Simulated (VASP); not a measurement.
Crystal: Y5Mo.

```
Y Mo
1.0
     2.94034    1.69761    5.55257
    -2.94034    1.69761    5.55257
     0.00000   -3.39521    5.55257
Y Mo
5 1
Direct
  0.16639 0.83361 0.50000
  0.83361 0.50000 0.16639
  0.50000 0.16639 0.83361
  0.33269 0.33269 0.33269
  0.66731 0.66731 0.66731
  0.00000 0.00000 0.00000
```

The cell was built by a generator and needn't be a form met in nature.

* Program: VASP 6.6.1
* Task: relaxation of the atoms
* Functional: PBEsol
* Potentials or basis: VASP PAW PBE potentials, release 64 (Y_sv, Mo_sv)
* Cutoff: 520 eV
* k mesh: 6 × 6 × 6
* Occupations: methfessel-paxton, width 0.2 eV
* Spin: no spin polarisation

At the start: pressure -2.0 GPa; volume 27.72 Å³/atom.

Where does the relaxation end?

Over 7 steps the energy falls by 19.3 meV/atom; space group R32 (No. 155, to 0.05 Å).

Step by step:
| step | energy change (eV) | largest force (eV/Å) | pressure (GPa) |
| --- | --- | --- | --- |
| 1 | 0.0000 | 0.4716 | -2.04 |
| 2 | -0.0309 | 0.3578 | -2.05 |
| 3 | -0.0847 | 0.2615 | -2.10 |
| 4 | -0.0642 | 0.3685 | -2.12 |
| 5 | -0.0943 | 0.3064 | -2.12 |
| 6 | -0.1097 | 0.1638 | -2.17 |
| 7 | -0.1157 | 0.0074 | -2.23 |

Final structure:
```xyz
6
Lattice="2.9403 1.6976 5.5526 -2.9403 1.6976 5.5526 0.0000 -3.3952 5.5526" Properties=species:S:1:pos:R:3 pbc="T T T"
Y    -2.1199    0.0000    8.3289
Y     1.0599    1.8358    8.3289
Y     1.0599   -1.8358    8.3289
Y     0.0000    0.0000    5.6690
Y     0.0000    0.0000   10.9887
Mo    0.0000    0.0000    0.0000
```

Caveat: the PAW data sets were made with another functional, which shifts forces and pressure a little.

Cost: the PBEsol relaxation behind this (6 atoms in its input) took 22 min of wall time on one MPI rank of AMD EPYC 9R14 (Zen 4). The command was `mpirun -np 1 vasp_std > vasp.out`. The host was shared, so the time is rough.
